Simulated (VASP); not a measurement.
```
CELL_PARAMETERS angstrom
      0.00000     3.32433     3.32433
      3.32433     0.00000     3.32433
      3.32433     3.32433     0.00000
ATOMIC_POSITIONS crystal
  Sn 0.00000 0.00000 0.00000
  Sn 0.25000 0.25000 0.25000
```

Computed with PW91 GGA, VASP's PBE PAW potentials (set 64) (plane waves; VASP 6.6.1). Settings: 520 eV cut-off, 11×11×11 Γ-centred mesh, tetrahedra with Blöchl corrections, potentials Sn_d.

Unless said otherwise, spin-orbit coupling is left out, though it shifts the bands of the heavy elements here.

Question: What does the run give for the energy per atom (σ→0), band gap (on the k-mesh) with the smallest direct gap where there is one?

Answer: 
The band gap (on the k-mesh) is none (metal, semimetal or under 0.01 eV) and the energy per atom (σ→0) is -3.879 eV/atom.

Only differences to runs with the same potentials and settings are physical.

The compound is Sn in the diamond structure, grey tin, stable below 13 °C. It was relaxed first, which changed the volume by +8 %.
